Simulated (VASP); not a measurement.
Calculation: vdW-DF-cx, VASP's PBE PAW potentials (set 64) (plane waves; VASP).

The input files of a VASP run:

**POSCAR**
```
MnAs
1
    1.7860958704    -3.0936083525    -0.0000000000
    1.7860958704     3.0936083525     0.0000000000
   -0.0000000000    -0.0000000000     5.3922245450
Mn As
2 2
Direct
  0.0000000000   0.0000000000   0.5000000000
  0.0000000000   0.0000000000   0.0000000000
  0.3333330000   0.6666670000   0.2500000000
  0.6666670000   0.3333330000   0.7500000000
```

INCAR:
```
SYSTEM = MnAs
PREC = Accurate
ENCUT = 520
EDIFF = 1E-6
NELM = 100
ALGO = Normal
LREAL = .FALSE.
LASPH = .TRUE.
ISMEAR = 1
SIGMA = 0.1
GGA = CX
LUSE_VDW = .TRUE.
AGGAC = 0.0
LMAXMIX = 4
ISPIN = 2
MAGMOM = 3.6 3.6 0.0 0.0
LORBIT = 10
LWAVE = .FALSE.
LCHARG = .FALSE.
IBRION = 2
ISIF = 3
NSW = 60
EDIFFG = -0.02
```

KPOINTS:
```
kpoints
0
G
9 9 5
0 0 0
```

POTCAR, in this order: Mn_pv As (PBE.64 set). Program: vasp_std.

The moments were started parallel, and other spin orders were not tried in this run.

Question: What does the run give for the energy per atom (σ→0), cell moment, volume per atom, band gap (on the k-mesh)?

Answer: 
```
Property                                                     Value
------------------------  ----------------------------------------
energy per atom (σ→0)                               -4.915 eV/atom
cell moment                                                4.85 μB
band gap (on the k-mesh)  none (metal, semimetal or under 0.01 eV)
volume per atom                                     14.95 Å^3/atom
```

**OSZICAR**
```
...
DAV:   1    -0.196628038328E+02   -0.16515E-02   -0.34539E-02  3908   0.169E+00    0.357E-01
DAV:   2    -0.196622509557E+02    0.55288E-03   -0.96266E-03  3942   0.119E+00    0.322E-01
DAV:   3    -0.196613118480E+02    0.93911E-03   -0.26261E-03  3912   0.619E-01    0.976E-02
DAV:   4    -0.196612282243E+02    0.83624E-04   -0.29978E-04  3830   0.103E-01    0.438E-02
DAV:   5    -0.196612184939E+02    0.97304E-05   -0.32042E-05  3986   0.591E-02    0.182E-02
DAV:   6    -0.196612168889E+02    0.16050E-05   -0.36539E-06  3226   0.165E-02    0.649E-03
DAV:   7    -0.196612169577E+02   -0.68813E-07   -0.47676E-07  1918   0.654E-03
   6 F= -.19661217E+02 E0= -.19661531E+02  d E =-.908117E-03  mag=     4.8542
```

The compound is MnAs in the NiAs type structure. This run relaxes it. Symmetry was kept, so distortions that lower it aren't found.
